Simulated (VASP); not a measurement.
OSZICAR of a VASP run on K (bcc):

### OSZICAR
```
       N       E                     dE             d eps       ncg     rms          rms(c)
DAV:   1     0.376255462048E+02    0.37626E+02   -0.32302E+03  2016   0.699E+02
DAV:   2    -0.111228673916E-01   -0.37637E+02   -0.37383E+02  2016   0.195E+02
DAV:   3    -0.103324666959E+01   -0.10221E+01   -0.10217E+01  3336   0.292E+01
DAV:   4    -0.104932744355E+01   -0.16081E-01   -0.16072E-01  3136   0.288E+00
DAV:   5    -0.104943594909E+01   -0.10851E-03   -0.10850E-03  3464   0.172E-01    0.203E+00
DAV:   6    -0.104952256579E+01   -0.86617E-04   -0.13297E-04  3232   0.943E-02    0.163E+00
DAV:   7    -0.104944161444E+01    0.80951E-04   -0.23642E-03  3216   0.358E-01    0.813E-02
DAV:   8    -0.104974663342E+01   -0.30502E-03   -0.96455E-04  3208   0.232E-01    0.544E-02
DAV:   9    -0.104983040234E+01   -0.83769E-04   -0.91436E-05  3352   0.757E-02    0.492E-02
DAV:  10    -0.104983626249E+01   -0.58602E-05   -0.67354E-05  2640   0.105E-01    0.224E-02
DAV:  11    -0.104984652798E+01   -0.10265E-04   -0.61516E-06  3344   0.238E-02    0.117E-02
DAV:  12    -0.104984945491E+01   -0.29269E-05   -0.30420E-05  3128   0.338E-02    0.510E-03
DAV:  13    -0.104984918909E+01    0.26582E-06   -0.69551E-07  2688   0.785E-03
   1 F= -.10498492E+01 E0= -.10497792E+01  d E =-.209845E-03
```

Task: Which electronic solver shows in the log?

Result: It is blocked Davidson (ALGO = Normal, or the opening steps of other solvers). The INCAR had ALGO = Normal.

Task: Can the final energy be trusted as converged?

Result: The calculation finished and met its thresholds. It stopped with EDIFF = 1E-6, NELM = 100 (PBE GGA, plane waves, VASP's PBE PAW potentials (set 64)).

The compound is K in the bcc structure. The cell was not relaxed at this level, and it is slightly strained from cubic to body-centred orthorhombic (Immm), with one atom per primitive cell. The run is one of a series of settings (AMIX = 0.2, BMIX = 3.0, IMIX = 4 against the base run), some of them coarse on purpose.
